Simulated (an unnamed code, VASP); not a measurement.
# Ta2CoO6 in two plane-wave programs, part 2 of 3

Wanted: the spread between two codes on one cell, functional and k mesh. The cell is taken from a series of VASP runs on this material, whose earlier steps may have relaxed, scaled or displaced it; both programs get it as it stands.

VASP 6.6.1 and the unnamed code.

So far: Set-up; VASP: band structure, LDA, DFT+U.

### Step 3. The unnamed code: band structure, LDA, DFT+U

Level of this step: the unnamed code beside VASP: Kohn-Sham DFT, plane waves, LDA, DFT+U (unnamed code).

The unnamed code runs on its default PAW (the set named soft_2) files.

The same cell, functional (in two slightly different forms), mesh and smearing now go to the unnamed code, which takes its cutoff from its data sets.

Contents of input.yaml:

```yaml
crystal:
  lattice:
    - [4.7009886135, 0.0, 0.0]
    - [0.0, 4.7009886135, 0.0]
    - [0.0, 0.0, 9.0130363891]
  atoms:
    - { symbol: Ta, position: [0.0, 0.0, 0.3307636341], spin: 0.026 }
    - { symbol: Ta, position: [0.5, 0.5, 0.8307636341], spin: 0.026 }
    - { symbol: Ta, position: [0.5, 0.5, 0.1692363659], spin: 0.026 }
    - { symbol: Ta, position: [0.0, 0.0, 0.6692363659], spin: 0.026 }
    - { symbol: Co, position: [0.0, 0.0, 0.0], spin: 2.689 }
    - { symbol: Co, position: [0.5, 0.5, 0.5], spin: 2.689 }
    - { symbol: O, position: [0.3074331901, 0.3074331901, 0.0], spin: 0.029 }
    - { symbol: O, position: [0.1925668099, 0.8074331901, 0.5], spin: 0.029 }
    - { symbol: O, position: [0.6925668099, 0.6925668099, 0.0], spin: 0.029 }
    - { symbol: O, position: [0.8074331901, 0.1925668099, 0.5], spin: 0.029 }
    - { symbol: O, position: [0.2966403633, 0.2966403633, 0.3267850621], spin: 0.035 }
    - { symbol: O, position: [0.2033596367, 0.7966403633, 0.8267850621], spin: 0.035 }
    - { symbol: O, position: [0.7033596367, 0.7033596367, 0.3267850621], spin: 0.035 }
    - { symbol: O, position: [0.7966403633, 0.2033596367, 0.8267850621], spin: 0.035 }
    - { symbol: O, position: [0.7966403633, 0.2033596367, 0.1732149379], spin: 0.035 }
    - { symbol: O, position: [0.7033596367, 0.7033596367, 0.6732149379], spin: 0.035 }
    - { symbol: O, position: [0.2033596367, 0.7966403633, 0.1732149379], spin: 0.035 }
    - { symbol: O, position: [0.2966403633, 0.2966403633, 0.6732149379], spin: 0.035 }
hamiltonian:
  xc: lda
  pseudopotentials: { kind: paw }
  hubbard: { sites: [{ species: Co, l: d, u_eff: 4.0 }] }
magnetization:
  spin_polarized: true
kpoints:
  mp_grid: { grid: [5, 5, 3] }
  band_path:
    path:
      - [0.0, 0.0, 0.0]
      - [0.0, 0.13636, 0.0]
      - [0.0, 0.31818, 0.0]
      - [0.0, 0.5, 0.0]
      - [0.09091, 0.5, 0.0]
      - [0.27273, 0.5, 0.0]
      - [0.45455, 0.5, 0.0]
      - [0.45455, 0.45455, 0.0]
      - [0.27273, 0.27273, 0.0]
      - [0.09091, 0.09091, 0.0]
      - [0.0, 0.0, 0.0]
      - [0.0, 0.0, 0.18182]
      - [0.0, 0.0, 0.36364]
      - [0.0, 0.0, 0.5]
      - [0.0, 0.13636, 0.5]
      - [0.0, 0.31818, 0.5]
      - [0.0, 0.5, 0.5]
      - [0.09091, 0.5, 0.5]
      - [0.27273, 0.5, 0.5]
      - [0.45455, 0.5, 0.5]
      - [0.45455, 0.45455, 0.5]
      - [0.27273, 0.27273, 0.5]
      - [0.09091, 0.09091, 0.5]
      - [0.0, 0.5, 0.0]
      - [0.0, 0.5, 0.18182]
      - [0.0, 0.5, 0.36364]
      - [0.0, 0.5, 0.5]
      - [0.5, 0.5, 0.13636]
      - [0.5, 0.5, 0.31818]
      - [0.5, 0.5, 0.5]
    npoints: 1
scf:
  occupations: { method: gaussian, width: 0.05 }
  n_extra_bands: 19
output:
  forces: true
  stress: true
  eigenvalues: true
```

Started as:

```sh
dft run input.yaml --threads 8 --pin off --max-ram 18432MiB --backend cpu --events-out ev --progress --plain --runs-dir out
```

Numbers of over 12 decimals in the logs are rounded to 6 here.

Output:

```text
Warning: the band count 98 (scf.n_extra_bands) hosts the net moment |M| = 5.8780 μB (N_el = 158) but caps the reachable moment at 2·n_bands − N_el = 38.0000 μB, below the 100 bands that the automatic rule leaves for it — a moment growing past the seed, or the majority channel's smearing tail, pins there with fewer empty majority states than that count leaves; raise or omit scf.n_extra_bands unless the cap is intended
Ta: projections on atomic orbitals take those of the free atom [Kr 4d10 4f14] 5s2 5p6 5d3 6s2, of charge +0.00 (hamiltonian.pseudopotentials.projection_atoms); the dataset's partial waves leave at most 6.0e-5 of an orbital's norm unspanned inside its sphere
Co: projections on atomic orbitals take those of the free atom [Ne] 3s2 3p6 3d7 4s2, of charge +0.00 (hamiltonian.pseudopotentials.projection_atoms); the dataset's partial waves leave at most 1.4e-6 of an orbital's norm unspanned inside its sphere
O: projections on atomic orbitals take those of the free atom [He] 2s2 2p4, of charge +0.00 (hamiltonian.pseudopotentials.projection_atoms); the dataset's partial waves leave at most 1.9e-8 of an orbital's norm unspanned inside its sphere
scf.n_extra_bands = 19 over 79 filled bands (N_el = 158.0): the run solves 98 bands
Engine: dft, aarch64-unknown-linux-gnu
Pseudopotentials: kind: paw
Pseudopotential: Ta, paw, valence charge 13, recommended cutoff 420 eV (normal), Ta.paw
Pseudopotential: Co, paw, valence charge 17, recommended cutoff 420 eV (normal), Co.paw
Pseudopotential: O, paw, valence charge 6, recommended cutoff 420 eV (normal), O.paw
Functional definition: SPW92
  exchange = slater_x
  correlation = pw_c
Crystal: 18 atoms, lattice volume = 199.182 Å³
Basis set: ecut = 420 eV, 3831 PW (Γ)
Bands: 98, of which v1, the nominal top of the filled ones, is band 79 counted from 1 (78 counted from 0)
Symmetry: 16 space group operations
Space group: P42/mnm (ITA 136), of the structure as read, at distance tolerance 5.8e-5 Å
Magnetic group: BNS 136.495 (UNI 1155), of the structure as read, at distance tolerance 5.8e-5 Å
k-points: 12 of 75
Non-local potential: Ta, projectors of the file, l = 0: 3, l = 1: 2, l = 2: 2, l = 3: 1
Non-local potential: Co, projectors of the file, l = 0: 3, l = 1: 2, l = 2: 3, l = 3: 1
Non-local potential: O, projectors of the file, l = 0: 2, l = 1: 2, l = 2: 1
PAW form: soft (Blöchl's): semilocal exchange-correlation on the pseudo side does not see the compensation charge
PAW frozen core: Ta, regenerated for the run's functional, and the local potential with it (the file was generated under x = pbe(κ = 0.804, μ = 0.219515), c = pbe(β = 0.066725))
PAW frozen core: Co, regenerated for the run's functional, and the local potential with it (the file was generated under x = pbe(κ = 0.804, μ = 0.219515), c = pbe(β = 0.066725))
PAW frozen core: O, regenerated for the run's functional, and the local potential with it (the file was generated under x = pbe(κ = 0.804, μ = 0.219515), c = pbe(β = 0.066725))
PAW one-centre angular grid: Ta, 590 points (default); XC on 64 Gauss nodes
PAW one-centre angular grid: Co, 590 points (default); XC on 64 Gauss nodes
PAW one-centre angular grid: O, 110 points (default); XC on 64 Gauss nodes
Initial density: superposition of atomic densities (chi_scale 0.1, normalization cell, long waves kept (reshape's long-wave potential 0.00 eV rms))
Starting moments: Σ|m| = 5.878 μB on 18 of 18 sites
Initial wavefunctions: pseudopotential atomic-orbital guess
Functional: x = slater, c = lda
SCF iter   1: F=—  HF=-55535.060258 eV  |F-HF|=—  |Δ(HF+E_count)|=         —  Δρ=1.81e-1 (↑5.82e-2 ↓1.81e-1)  dr2=9.81e1  dr2_m=7.60e0  M=3.906 μB ∫|m|=3.943 μB  β_m=0.30  ethr=3.10e-3  ⟨swp⟩=6.0  Hψ=8351  notcnv=0  defer=5
preconditioner: auto → Kerker (q_TF=auto, 2.625 Å⁻¹)  [metal: Δε(μ)=0.010 eV  Ē_g=11.167 eV  σ=0.050 eV  W_gap=0.11  n_scr=54 (ndim 8)  ℏωp=27.6 eV  f_vac=0.000  D(μ)=14.72/eV (n_scr^D=166)]
spin=Collinear: Kerker preconditioning applied to the charge; magnetization (m = ρ↑ − ρ↓) channel mixes plain (no charge-response kernel on spin).
SCF iter   2: F=—  HF=-55528.389519 eV  |F-HF|=—  |Δ(HF+E_count)|=    6.67e0  Δρ=7.37e-2 (↑3.07e-2 ↓7.37e-2)  dr2=7.45e0  dr2_m=2.12e0  M=6.000 μB ∫|m|=6.073 μB  β_m=0.30  ethr=3.10e-3  ⟨swp⟩=3.2  Hψ=5197  notcnv=0  defer=260
SCF iter   3: F=—  HF=-55527.973236 eV  |F-HF|=—  |Δ(HF+E_count)|=   4.16e-1  Δρ=4.79e-2 (↑2.30e-2 ↓4.79e-2)  dr2=2.84e0  dr2_m=1.19e0  M=6.000 μB ∫|m|=6.046 μB  β_m=0.30  ethr=3.10e-3  ⟨swp⟩=2.0  Hψ=4642  notcnv=0  defer=273
SCF iter   4: F=—  HF=-55528.537691 eV  |F-HF|=—  |Δ(HF+E_count)|=   5.64e-1  Δρ=2.72e-2 (↑2.72e-2 ↓1.75e-2)  dr2=9.66e-1  dr2_m=6.45e-1  M=6.000 μB ∫|m|=6.047 μB  β_m=0.30  ethr=1.80e-3  ⟨swp⟩=2.2  Hψ=4517  notcnv=0  defer=269
SCF iter   5: F=—  HF=-55528.877059 eV  |F-HF|=—  |Δ(HF+E_count)|=   3.39e-1  Δρ=2.05e-2 (↑1.44e-2 ↓2.05e-2)  dr2=2.51e-1  dr2_m=5.01e-1  M=6.000 μB ∫|m|=6.056 μB  β_m=0.30  ethr=6.11e-4  ⟨swp⟩=2.8  Hψ=4156  notcnv=0  defer=263
Mixer restart at iter 5: flushing history
[...]
preconditioner: auto → Resta (q_TF=auto, 2.625 Å⁻¹)  ε∞=7.2  [insulator: Δε(μ)=2.600 eV  Ē_g=11.126 eV  σ=0.050 eV  W_gap=1.00  n_scr=54 (ndim 8)  ℏωp=27.6 eV  f_vac=0.030  D(μ)=0.00/eV (n_scr^D=0)  ε∞_Penn≈7.2]
spin=Collinear: Resta preconditioning applied to the charge; magnetization (m = ρ↑ − ρ↓) channel mixes plain (no charge-response kernel on spin).
SCF iter   2: F=—  HF=-55529.621067 eV  |F-HF|=—  |Δ(HF+E_count)|=   3.05e-7  Δρ=2.36e-5 (↑1.42e-5 ↓2.36e-5)  dr2=1.99e-6  dr2_m=7.80e-8  M=6.000 μB ∫|m|=6.050 μB  ethr=6.33e-7  ⟨swp⟩=1.0  Hψ=9432  notcnv=0
SCF iter   3: F=—  HF=-55529.621067 eV  |F-HF|=—  |Δ(HF+E_count)|=   2.77e-7  Δρ=3.85e-6 (↑3.28e-6 ↓3.85e-6)  dr2=6.59e-8  dr2_m=1.38e-9  M=6.000 μB ∫|m|=6.050 μB  ethr=6.33e-11  ⟨swp⟩=2.0  Hψ=8443  notcnv=0
SCF iter   4: F=-55529.621067 eV  HF=-55529.621067 eV  |F-HF|=7.93e-10  |Δ(HF+E_count)|=   2.43e-8  Δρ=3.90e-7 (↑3.53e-7 ↓3.90e-7)  dr2=8.73e-10  dr2_m=6.21e-12  M=6.000 μB ∫|m|=6.050 μB  ethr=5.36e-11  ⟨swp⟩=1.0  Hψ=7200  notcnv=0
an SCF along what the orbitals of the run's state read of its open shells (or to have them read: on a GPU, or by another smearing), with 8 of the crystal's symmetry operations given up (18 k-points in place of 12), reached no lower state that the run goes on to. This is no proof of a minimum
k-points: 14 of 75
iter 1 solved again at ethr=3.19e-11 eV; its pass at ethr=6.33e-7 eV (dr2=5.04e-8 eV) is discarded
SCF iter   1: F=—  HF=-55529.621067 eV  |F-HF|=—  |Δ(HF+E_count)|=         —  Δρ=2.24e-6 (↑1.70e-6 ↓2.24e-6)  dr2=3.11e-8  dr2_m=6.92e-10  M=6.000 μB ∫|m|=6.050 μB  ethr=3.19e-11  ⟨swp⟩=1.0  Hψ=27314  notcnv=0
spin=Collinear: Resta preconditioning applied to the charge; magnetization (m = ρ↑ − ρ↓) channel mixes plain (no charge-response kernel on spin).
SCF iter   2: F=—  HF=-55529.621067 eV  |F-HF|=—  |Δ(HF+E_count)|=   1.59e-7  Δρ=9.81e-6 (↑8.85e-6 ↓9.81e-6)  dr2=8.01e-7  dr2_m=6.07e-9  M=6.000 μB ∫|m|=6.050 μB  ethr=6.33e-7  ⟨swp⟩=1.0  Hψ=7336  notcnv=0
SCF iter   3: F=-55529.621067 eV  HF=-55529.621067 eV  |F-HF|=4.70e-9  |Δ(HF+E_count)|=   1.41e-7  Δρ=1.53e-6 (↑8.29e-7 ↓1.53e-6)  dr2=7.21e-9  dr2_m=9.66e-10  M=6.000 μB ∫|m|=6.050 μB  ethr=6.33e-11  ⟨swp⟩=1.8  Hψ=5940  notcnv=0
an SCF along what the orbitals of the run's state read of its open shells (or to have them read: on a GPU, or by another smearing), with 8 of the crystal's symmetry operations given up (14 k-points in place of 12), reached no lower state that the run goes on to. This is no proof of a minimum
NSCF: frozen V_eff on 30 k-points
SCF converged after 16 iterations
Magnetization: 6.0000 μB (82.0000 up, 76.0000 down)
Absolute magnetization: 6.0474 μB (∫|ρ↑−ρ↓|, with the PAW one-centre terms)
Spin contamination: 0.0175 ħ² per cell (⟨S²⟩ above its minimum at these occupations)
Per-site moments (μB) at R_I (Å): [(0.013499, 0.808775), (0.013499, 0.808775), (0.013499, 0.808775), (0.013499, 0.808775), (2.524692, 0.843100), (2.524692, 0.843100), (0.032594, 0.821446), (0.032594, 0.821446), (0.032594, 0.821446), (0.032594, 0.821446), (0.038180, 0.808775), (0.038180, 0.808775), (0.038180, 0.808775), (0.038180, 0.808775), (0.038180, 0.808775), (0.038180, 0.808775), (0.038180, 0.808775), (0.038180, 0.808775)]
Free energy (F): -55529.621067 eV
Harris-Foulkes:  -55529.621067 eV  (|F-HF|=1.93e-8)
Internal energy: -55529.621067 eV  (E = F + TS)
E sigma→0 (E₀):  -55529.621067 eV
Fermi energy:    11.467947 eV
--- Per-component energies (eV) ---
  E_band       = -1504.660982
  E_kinetic    = 4434.736571
  E_local      = -14570.627782  (includes V_loc(G=0)·N_el)
  E_nonlocal   = 1618.953815
  E_hartree    = 5631.079972
  E_xc         = -2039.786677
  E_vxc        = -2327.480304  (∫ρ·V_xc dr)
  E_hubbard    = 1.507546  (on-site DFT+U / exact-exchange correction)
  E_vhub       = -26.050337  (the Hubbard potential's part of the band-sum identity)
  E_paw        = -37272.580807  (= ΣΔE_a)
  E_vpaw       = -1896.391922  (= ΣTr[D̂ρ^β])
  E_aug_tail   = 0.030292  (compensation charges beyond the density's cutoff)
  E_ewald      = -13335.969165
  E_core_change = 3.035170  (= ΣΔE_core)
  E_smearing   = -0.000000  (= −TS)
  E_closure    = 0.000000  (closes the sum)
  Σ components = -55529.621067   (vs F -55529.621067, Δ=0.00e0)
--- Forces (eV/Å), atoms counted from 1 ---
  atom   1  Ta     0.00000000     0.00000000     0.00658532
  atom   2  Ta     0.00000000    -0.00000000     0.00658532
  atom   3  Ta    -0.00000000    -0.00000000    -0.00658532
  atom   4  Ta    -0.00000000     0.00000000    -0.00658532
  atom   5  Co     0.00000000    -0.00000000    -0.00000000
  atom   6  Co     0.00000000    -0.00000000    -0.00000000
  atom   7  O      0.20471210     0.20471210    -0.00000000
  atom   8  O     -0.20471210     0.20471210     0.00000000
  atom   9  O     -0.20471210    -0.20471210     0.00000000
  atom  10  O      0.20471210    -0.20471210    -0.00000000
  atom  11  O     -0.08972432    -0.08972432    -0.18902929
  atom  12  O      0.08972432    -0.08972432    -0.18902929
  atom  13  O      0.08972432     0.08972432    -0.18902929
  atom  14  O     -0.08972432     0.08972432    -0.18902929
  atom  15  O     -0.08972432     0.08972432     0.18902929
  atom  16  O      0.08972432     0.08972432     0.18902929
  atom  17  O      0.08972432    -0.08972432     0.18902929
  atom  18  O     -0.08972432    -0.08972432     0.18902929
  max |Σ_I F_I| component: 5.55e-17 eV/Å
--- Stress (GPa, compression-positive) ---
       -0.421417       0.000000       0.000000
        0.000000      -0.421417       0.000000
        0.000000       0.000000      -0.340412
  P = ⅓ Tr σ = -0.3944 GPa (-3.944 kbar)
--- Band table (eV; the first three rows and the last of 24) ---
  k-point 0 ↑: bands = [... 75 lower, 8.9035, 9.1313, 9.1313, 9.1395, 9.8048, 10.1689, 10.1689, 12.8931, ... 15 higher]
  k-point 1 ↑: bands = [... 75 lower, 9.0819, 9.2513, 9.2513, 9.4046, 9.7109, 10.0929, 10.0929, 13.1119, ... 15 higher]
  k-point 2 ↑: bands = [... 75 lower, 9.0036, 9.1024, 9.1573, 9.6413, 9.8457, 9.8862, 10.0348, 12.8948, ... 15 higher]
  k-point 11 ↓: bands = [... 75 lower, 9.7806, 12.9997, 13.0117, 13.1868, 13.2147, 13.3356, 13.5975, 13.9857, ... 15 higher]
Occupation matrices written to <dir>
```

It took 1.9 min on 8 threads of Arm Neoverse N1, shared host; peak memory 2.6 GiB.

The column dr2 measures how far the density is from self-consistency, as an energy; F and HF (Harris–Foulkes) agree once it is small.

### Step 4. Comparison

Known differences besides the potentials themselves: U acts on the PAW sphere in VASP and on atomic orbitals in the unnamed code, so only states and trends compare; the two LDA forms differ slightly; the data sets hold 158 valence electrons in the unnamed code (default PAW (the set named soft_2) files) and 134 in VASP; the cutoff is 420 eV in the unnamed code and 520 eV in VASP; VASP's log shows a relativistic correction to its local exchange, the unnamed code's none; site moments are counted in spheres of each program's own size. Total energies have different zeros and are not compared.

The two programs side by side:

```csv
quantity,unnamed code,VASP,difference
pressure (GPa),-0.39,-0.02,-0.38
pressure without the unnamed code's Pulay correction (GPa),-1.38,-0.02,-1.37
total moment (μB),6.00,6.00,0.00
moment on Co5 (μB),2.52,2.69,-0.16
moment on Co6 (μB),2.52,2.69,-0.16
```

At this near-relaxed geometry the largest component of a force difference is 202 meV/Å. The unnamed code's pressure holds a Pulay correction of 0.99 GPa; VASP's holds none.

### Step 5. The unnamed code: single point, LDA, DFT+U

With cell and atoms fixed, the geometry can't cause a difference; cores, projectors, grids and the points listed under the comparison can.

The cell is taken from a series of VASP runs on this material, whose earlier steps may have relaxed, scaled or displaced it; both programs get it as it stands.

input.yaml, the sections that differ from step 3:

```yaml
kpoints:
  mp_grid: { grid: [7, 7, 4] }
scf:
  occupations: { method: gaussian, width: 0.05 }
  n_extra_bands: 12
# crystal, hamiltonian, magnetization, output: as in step 3
```

Output:

```text
[...]
Crystal: 18 atoms, lattice volume = 199.182 Å³
Basis set: ecut = 420 eV, 3831 PW (Γ)
Bands: 91, of which v1, the nominal top of the filled ones, is band 79 counted from 1 (78 counted from 0)
Symmetry: 16 space group operations
[...]
k-points: 30 of 196
[...]
k-point 1 ↑: bands = [... 75 lower, 9.1069, 9.2094, 9.2094, 9.2905, 9.7526, 10.1201, 10.1201, 13.0202, ... 8 higher]
  k-point 2 ↑: bands = [... 75 lower, 9.0189, 9.2956, 9.2956, 9.5872, 9.5872, 10.0630, 10.0630, 13.3415, ... 8 higher]
  k-point 29 ↓: bands = [... 75 lower, 9.7372, 13.0070, 13.0665, 13.1128, 13.1864, 13.3804, 13.5052, 14.0061, ... 8 higher]
Occupation matrices written to <dir>
[key lines of the parts left out:]
SCF converged after 17 iterations
Magnetization: 6.0000 μB (82.0000 up, 76.0000 down)
Free energy (F): -55529.620715 eV
Fermi energy:    11.474909 eV
P = ⅓ Tr σ = -0.3942 GPa (-3.942 kbar)
```

The job ended after 3.8 min (8 threads; peak memory 5.3 GiB).

The run ends at a pressure of -0.39 GPa, with forces up to 0.29 eV/Å.

(Part 2 of 3 ends here.)

[Lines on the potential files, build, host, timing and source positions are cut from VASP's logs without a mark.]

[Logs are printed without paths, hosts, clocks, repeated set-up lines and the standing remarks that a program may print on its own settings, such as how far it seeks lower states.]

[Hosts, paths, dates, database ids (printed as entryN), source tags and the programs' standing remarks are cut or masked in the printed files.]
